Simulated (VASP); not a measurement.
Input:

```xyz
5
Lattice="5.8373 0.0000 0.0000 0.0000 5.8373 0.0000 0.0000 0.0000 5.8373" Properties=species:S:1:pos:R:3 pbc="T T T"
Cs     0.0000     0.0000     0.0000
Sn     2.9187     2.9187     2.9187
Br     2.9187     0.0000     2.9187
Br     0.0000     2.9187     2.9187
Br     2.9187     2.9187     0.0000
```

Method: r2SCAN meta-GGA, VASP's PBE PAW potentials (set 64) (plane waves; VASP 6.6.1). Numerical set-up: 400 eV cut-off, 5×5×5 Γ-centred mesh, tetrahedra with Blöchl corrections, potentials Cs_sv Sn_d Br.

Unless said otherwise, spin-orbit coupling is left out, though it shifts the bands of the heavy elements here.

Problem. What does the run give for the energy per atom (σ→0), band gap (over mesh and band path) with the smallest direct gap where there is one?

Solution. 
| Property | Value |
|---|---|
| band gap (over mesh and band path) | 0.68 eV |
| smallest direct gap (over mesh and band path) | 0.68 eV |
| energy per atom (σ→0) | -19.268 eV/atom |

Total energies compare only between runs with the same potentials, cut-off and functional.

The structure comes from a computed database's CsSnBr3 entry (Pm-3m); how it stands against other phases isn't given here. It was relaxed first.
